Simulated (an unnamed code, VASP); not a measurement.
**Cross-check of PN between VASP and the unnamed code**

Wanted: the spread between two codes on one cell, functional and k mesh. The cell is generated by rule, not measured, and may not be a known phase. The cell is taken from a series of runs on this material, whose earlier steps may have relaxed, scaled, displaced or heated it; both programs get it as it stands.

Main program and level: unnamed code; plane waves, with VASP 6.6.1 beside it; PBE.

The structure was built from a prototype and need not be the compound's stable phase.

### 1. Set-up

The structure is trigonal, space group R-3m (No. 166). Conventional cell: a = 3.070 Å, b = 3.070 Å, c = 8.266 Å, α = 90.00°, β = 90.00°, γ = 120.00°. Nearest to P lie 6 N at 2.25 Å. N has 6 P at 2.25 Å nearest. Farther neighbours and most contacts between anions are not listed.

Structure file:

```cif
data_structure
_symmetry_space_group_name_H-M 'P 1'
_symmetry_Int_Tables_number 1
_cell_length_a 3.2763
_cell_length_b 3.2763
_cell_length_c 3.2763
_cell_angle_alpha 55.885
_cell_angle_beta 55.885
_cell_angle_gamma 55.884
_cell_volume 22.49
loop_
_atom_site_label
_atom_site_type_symbol
_atom_site_fract_x
_atom_site_fract_y
_atom_site_fract_z
_atom_site_occupancy
P1 P 0.50000 0.50000 0.50000 1
N2 N 0.00000 0.00000 0.00000 1
```

### 2. VASP: single point, PBE

A single point takes one fixed geometry, so differences don't come from the geometry; what else differs is listed under the comparison.

Lines of VASP's logs that name or quote its potential files are left out.

INCAR

```
SYSTEM = PN
PREC = Accurate
ENCUT = 600
EDIFF = 1E-06
NELM = 120
ISMEAR = 0
SIGMA = 0.1
LREAL = .FALSE.
ALGO = Normal
GGA = PE
NBANDS = 11
LORBIT = 11
LWAVE = .FALSE.
LCHARG = .FALSE.
ISIF = 2
LASPH = .TRUE.
GGA_COMPAT = .FALSE.
```

POSCAR

```
PN
1.0
    1.5352000000      0.8863500000      2.7552700000
   -1.5352000000      0.8863500000      2.7552700000
    0.0000000000     -1.7727000000      2.7552700000
P N
1 1
Direct
    0.5000000000      0.5000000000      0.5000000000
    0.0000000000      0.0000000000      1.0000000000
```

KPOINTS

```
Automatic mesh
0
Gamma
9 9 9
0 0 0
```

Potentials, in the order of the species: P and N (PBE family, release 64).

Started as:

```console
> mpirun -np 1 vasp_std
```

Numbers of over 12 decimals in the logs are rounded to 6 here.

What it wrote:

```text
[banner, memory and clock lines left out]
running    1 mpi-ranks, on    1 nodes
 distrk:  each k-point on    1 cores,    1 groups
 distr:  one band on    1 cores,    1 groups

 POSCAR found type information on POSCAR P N
 POSCAR found :  2 types and       2 ions
 LDA part: xc-table for (Slater+PW92), standard interpolation
 POSCAR, INCAR and KPOINTS ok, starting setup
 FFT: planning ... GRIDC
 FFT: planning ... GRID_SOFT
 FFT: planning ... GRID
 WAVECAR not read
 entering main loop
       N       E                     dE             d eps       ncg     rms          rms(c)
DAV:   1     0.196223444341E+02    0.19622E+02   -0.54340E+03  1870   0.933E+02
DAV:   2    -0.110425772880E+02   -0.30665E+02   -0.29135E+02  2475   0.153E+02
DAV:   3    -0.122554547095E+02   -0.12129E+01   -0.12046E+01  2351   0.269E+01
DAV:   4    -0.122608129884E+02   -0.53583E-02   -0.53569E-02  2133   0.190E+00
DAV:   5    -0.122608434097E+02   -0.30421E-04   -0.30420E-04  2268   0.144E-01    0.781E+00
DAV:   6    -0.114513729029E+02    0.80947E+00   -0.11844E+01  2237   0.166E+01    0.392E+00
DAV:   7    -0.113290789953E+02    0.12229E+00   -0.10751E+00  2120   0.600E+00    0.289E+00
DAV:   8    -0.113340078174E+02   -0.49288E-02   -0.89178E-02  2023   0.255E+00    0.787E-01
DAV:   9    -0.113296287647E+02    0.43791E-02   -0.22846E-02  2149   0.855E-01    0.953E-02
DAV:  10    -0.113296950107E+02   -0.66246E-04   -0.59604E-04  2071   0.200E-01    0.280E-02
DAV:  11    -0.113296893961E+02    0.56146E-05   -0.13258E-05  2167   0.280E-02    0.853E-03
DAV:  12    -0.113296894164E+02   -0.20354E-07   -0.95344E-07  1572   0.919E-03
   1 F= -.11329689E+02 E0= -.11328833E+02  d E =-.171220E-02
```

OUTCAR, selected parts (step 2):

```text
ion  position               nearest neighbor table
   1  0.500  0.500  0.500-   2 2.25   2 2.25   2 2.25   2 2.25   2 2.25   2 2.25
   2  0.000  0.000  0.000-   1 2.25   1 2.25   1 2.25   1 2.25   1 2.25   1 2.25

  LATTYP: Found a trigonal (rhomboedric) cell.
 ALAT       =     3.2762735135
 COS(alpha) =     0.5608622336

 Subroutine GETGRP returns: Found 12 space group operations
 (whereof 12 operations were pure point group operations)

The static configuration has the point symmetry D_3d.

 Found     85 irreducible k-points:

   k-points           NKPTS =     85   k-points in BZ     NKDIM =     85   number of bands    NBANDS=     11

   dimension x,y,z NGX =    28 NGY =   28 NGZ =   28
   dimension x,y,z NGXF=    56 NGYF=   56 NGZF=   56

   ENCUT  =  600.0 eV  44.10 Ry    6.64 a.u.   6.54  6.54  6.54*2*pi/ulx,y,z

   NELECT =      10.0000    total number of electrons

 k-points in reciprocal lattice and weights: Automatic mesh
   0.00000000  0.00000000  0.00000000       0.001
   0.11111111 -0.00000000  0.00000000       0.008
   0.22222222 -0.00000000  0.00000000       0.008
   0.33333333 -0.00000000  0.00000000       0.008
   0.44444444 -0.00000000  0.00000000       0.008
   0.11111111  0.11111111  0.00000000       0.008
   0.22222222  0.11111111  0.00000000       0.016
   0.33333333  0.11111111  0.00000000       0.016
   0.44444444  0.11111111  0.00000000       0.016
[...]
0.44444444  0.44444444  0.44444444       0.003
  -0.44444444  0.44444444  0.44444444       0.008

 average (electrostatic) potential at core
       1 -82.1163       2 -61.4483

 E-fermi :   8.4287

 k-point     1 :       0.0000    0.0000    0.0000
  band No.  band energies     occupation
      1     -10.0466      2.00000
      2       3.0968      2.00000
      3       4.6355      2.00000
      4       6.0069      2.00000
      5       6.0069      2.00000
      6      13.2602      0.00000
      7      13.2602      0.00000
      8      13.5344      0.00000
      9      15.7129      0.00000
     10      17.4216      0.00000
    ...

 k-point     2 :       0.1111   -0.0000    0.0000
  band No.  band energies     occupation
      1      -9.8218      2.00000
      2       2.1794      2.00000
      3       4.7918      2.00000
      4       5.9597      2.00000
      5       6.3471      2.00000
      6      12.4196      0.00000
      7      12.5602      0.00000
      8      12.8822      0.00000
      9      16.3266      0.00000
     10      17.0904      0.00000
    ...

 k-point     3 :       0.2222   -0.0000    0.0000
  band No.  band energies     occupation
      1      -9.1630      2.00000
      2       0.3699      2.00000
      3       4.8775      2.00000
      4       5.8679      2.00000
      5       6.9434      2.00000
      6      10.8909      0.00000
      7      11.2480      0.00000
      8      11.6527      0.00000
      9      16.8631      0.00000
     10      17.8086      0.00000
    ...

  Total       -1.3771361     -1.3771419     -3.4127164     -0.0000000     -0.0000000      0.0000000
  in kB      -98.0848264    -98.0852396   -243.0665309     -0.0000000     -0.0000000      0.0000000
  external PRESSURE =    -146.4121990 kB  Pullay stress =       0.0000000 kB

  energy-cutoff  :      600.00
  volume of cell :       22.49
      direct lattice vectors                 reciprocal lattice vectors
     1.535200000  0.886350000  2.755270000     0.325690464  0.188037081  0.120980279
    -1.535200000  0.886350000  2.755270000    -0.325690464  0.188037081  0.120980279
     0.000000000 -1.772700000  2.755270000     0.000000000 -0.376074162  0.120980279

 POSITION                                       TOTAL-FORCE (eV/Angst)
 -----------------------------------------------------------------------------------
      0.00000      0.00000      4.13291         0.000000     -0.000000      0.000000
      0.00000      0.00000      0.00000         0.000000      0.000000     -0.000000
 -----------------------------------------------------------------------------------
    total drift:                                0.000000      0.000000      0.000000

  FREE ENERGIE OF THE ION-ELECTRON SYSTEM (eV)
  ---------------------------------------------------
  free  energy   TOTEN  =       -11.3296894164 eV

  energy  without entropy=      -11.3279772196  energy(sigma->0) =      -11.32883332

 total charge
# of ion       s       p       d       tot
------------------------------------------
    1        1.229   0.975   0.000   2.204
    2        1.309   2.192   0.000   3.501
--------------------------------------------------
tot          2.537   3.168   0.000   5.705

[... 3 further parts left out ...]
```

The k-mesh is coarse for a metal.

The run ends at a pressure of -14.64 GPa.

### 3. The unnamed code: single point, PBE

The unnamed code runs on its default PAW (the set named soft_2) files.

The same cell, functional, mesh and smearing now go to the unnamed code, which takes its cutoff from its data sets.

input.yaml

```yaml
crystal:
  lattice:
    - [1.5352, 0.88635, 2.75527]
    - [-1.5352, 0.88635, 2.75527]
    - [0.0, -1.7727, 2.75527]
  atoms:
    - { symbol: P, position: [0.5, 0.5, 0.5] }
    - { symbol: "N", position: [0.0, 0.0, 0.0] }
kpoints:
  mp_grid: { grid: [9, 9, 9] }
hamiltonian:
  xc: pbe
scf:
  occupations: { method: gaussian, width: 0.1 }
output:
  forces: true
  stress: true
  eigenvalues: true
```

Started as:

```console
> dft run input.yaml --threads 4 --pin off --max-ram 8192MiB --backend cpu --events-out ev --progress --plain --runs-dir out
```

What it wrote:

```text
Engine: dft, aarch64-unknown-linux-gnu
Pseudopotentials: kind: paw
Pseudopotential: P, paw, valence charge 5, recommended cutoff 420 eV (normal), P.paw
Pseudopotential: N, paw, valence charge 5, recommended cutoff 420 eV (normal), N.paw
Functional definition: PBE
  parameter kappa = 0.804
  parameter beta = 0.066725
  exchange = pbe_x(kappa = kappa, mu = beta*pi^2/3)
  correlation = pbe_c(beta = beta)
Crystal: 2 atoms, lattice volume = 22.495 Å³
Basis set: ecut = 420 eV, 453 PW (Γ), exchange–correlation on 48×48×48 points (8 copies of the dense FFT grid, shifted against one another)
Bands: 9, of which v1, the nominal top of the filled ones, is band 5 counted from 1 (4 counted from 0)
Symmetry: 12 space group operations
Space group: R-3m (ITA 166), of the structure as read, at distance tolerance 2.8e-5 Å
k-points: 85 of 729
Non-local potential: P, projectors of the file, l = 0: 2, l = 1: 2, l = 2: 2
Non-local potential: N, projectors of the file, l = 0: 2, l = 1: 2, l = 2: 1
PAW form: soft (Blöchl's): semilocal exchange-correlation on the pseudo side does not see the compensation charge
PAW one-centre angular grid: P, 110 points (default); XC on 64 Gauss nodes
PAW one-centre angular grid: N, 110 points (default); XC on 64 Gauss nodes
Initial density: superposition of atomic densities (neutral atoms: chi_scale 0, normalization atom), corrected by the library's trained network
Initial wavefunctions: pseudopotential atomic-orbital guess
Functional: x = pbe(κ = 0.804, μ = 0.219515), c = pbe(β = 0.066725)
SCF iter   1: F=—  HF=-1137.252632 eV  |F-HF|=—  |Δ(HF+E_count)|=         —  Δρ=4.28e-3  dr2=2.54e-3  ethr=1.77e-3  ⟨swp⟩=6.3  Hψ=5977  notcnv=0
preconditioner: auto → none  [insulator: Δε(μ)=0.136 eV  Ē_g=12.092 eV  σ=0.100 eV  W_gap=0.65  n_scr=2 (ndim 8)  ℏωp=24.8 eV  f_vac=0.000  D(μ)=0.36/eV (n_scr^D=0)  ε∞_Penn≈5.2]
SCF iter   2: F=—  HF=-1137.252325 eV  |F-HF|=—  |Δ(HF+E_count)|=   3.07e-4  Δρ=2.04e-3  dr2=6.58e-4  ethr=2.54e-5  ⟨swp⟩=1.3  Hψ=1495  notcnv=0
SCF iter   3: F=—  HF=-1137.252288 eV  |F-HF|=—  |Δ(HF+E_count)|=   3.70e-5  Δρ=1.18e-4  dr2=1.01e-6  ethr=6.58e-6  ⟨swp⟩=2.0  Hψ=1007  notcnv=0
SCF iter   4: F=—  HF=-1137.252289 eV  |F-HF|=—  |Δ(HF+E_count)|=   5.62e-7  Δρ=2.79e-5  dr2=1.72e-7  ethr=1.01e-8  ⟨swp⟩=2.2  Hψ=1181  notcnv=0
iter 5 did not close the SCF: its close was put off for the readings that it lacked (scf_convergence_deferred on its scf_iter line)
SCF iter   5: F=-1137.252289 eV  HF=-1137.252289 eV  |F-HF|=4.81e-9  |Δ(HF+E_count)|=   2.77e-8  Δρ=5.29e-6  dr2=7.63e-9  ethr=1.72e-9  ⟨swp⟩=2.0  Hψ=1105  notcnv=0
SCF iter   6: F=-1137.252289 eV  HF=-1137.252289 eV  |F-HF|=1.45e-10  |Δ(HF+E_count)|=  1.33e-10  Δρ=1.07e-6  dr2=2.57e-10  ethr=7.63e-11  ⟨swp⟩=3.4  Hψ=3612  notcnv=0
SCF 1 converged in 6 iterations: F = -1137.252289 eV  dr2 = 2.57e-10
  greatest PAW one-centre occupation: 0.870 electrons in one spin orbital (limit 2), on the P atom at site 0 (counted from 0), in its partial waves of l = 0
SCF converged after 6 iterations
Free energy (F): -1137.252289 eV
Harris-Foulkes:  -1137.252289 eV  (|F-HF|=1.45e-10)
Internal energy: -1137.250562 eV  (E = F + TS)
E sigma→0 (E₀):  -1137.251426 eV
Entropy (-TS):   -0.001727 eV (-0.863 meV/atom)
Fermi energy:    10.289006 eV
--- Per-component energies (eV) ---
  E_band       = 27.549699
  E_kinetic    = 191.230108
  E_local      = -191.411315  (includes V_loc(G=0)·N_el)
  E_nonlocal   = 79.634863
  E_hartree    = 53.466432
  E_xc         = -118.963295
  E_vxc        = -133.896266  (∫ρ·V_xc dr)
  E_paw        = -695.022039  (= ΣΔE_a)
  E_vpaw       = -24.940492  (= ΣTr[D̂ρ^β])
  E_aug_tail   = 0.000087  (compensation charges beyond the density's cutoff)
  E_ewald      = -456.185404
  E_smearing   = -0.001727  (= −TS)
  E_closure    = 0.000000  (closes the sum)
  Σ components = -1137.252289   (vs F -1137.252289, Δ=0.00e0)
--- Forces (eV/Å), atoms counted from 1 ---
  atom   1  P      0.00000000     0.00000000     0.00000000
  atom   2  N     -0.00000000     0.00000000     0.00000000
  max |Σ_I F_I| component: 1.05e-30 eV/Å
--- Stress (GPa, compression-positive) ---
       -9.496672      -0.000000      -0.000000
       -0.000000      -9.496672       0.000000
       -0.000000       0.000000     -23.961152
  P = ⅓ Tr σ = -14.3182 GPa (-143.182 kbar)
--- Band table (eV; the first three rows and the last of 85) ---
  k-point 0: bands = ["-8.1872", "4.9559", "6.4937", "7.8648", "7.8648", "15.1220", "15.1220", "15.3970", "17.5084"]
  k-point 1: bands = ["-7.9626", "4.0382", "6.6503", "7.8177", "8.2059", "14.2802", "14.4206", "14.7437", "18.1165"]
  k-point 2: bands = ["-7.3044", "2.2284", "6.7359", "7.7259", "8.8025", "12.7524", "13.1096", "13.5146", "18.6557"]
  k-point 84: bands = ["-5.2545", "-2.3883", "6.5485", "7.6416", "10.2127", "11.8497", "12.3384", "13.9982", "20.3718"]
```

Elapsed: 0.42 s, on 4 threads of Arm Neoverse V2, shared host; peak memory 0.27 GiB.

The run ends at a pressure of -14.32 GPa.

### 4. Side by side

Known differences besides the potentials themselves: the cutoff is 420 eV in the unnamed code and 600 eV in VASP. Total energies have different zeros and are not compared.

Both answers:

```csv
quantity,unnamed code,VASP,difference
pressure (GPa),-14.32,-14.64,+0.32
```

### 5. What came out

```yaml
difference_in_pressure_single_point_pbe: 0.32 GPa
```

The difference in pressure is 0.32 GPa (single point, PBE), within the 1 GPa picked in this series as the mark of a large difference. How closely two codes agree says nothing of how well the functional describes the real material.

[Lines on the potential files, build, host, timing and source positions are cut from VASP's logs without a mark.]

[Logs are printed without paths, hosts, clocks, repeated set-up lines and the standing remarks that a program may print on its own settings, such as how far it seeks lower states.]

[Hosts, paths, dates, database ids (printed as entryN), source tags and the programs' standing remarks are cut or masked in the printed files.]

[VASP runs that did not converge can be left out without a line of their own.]
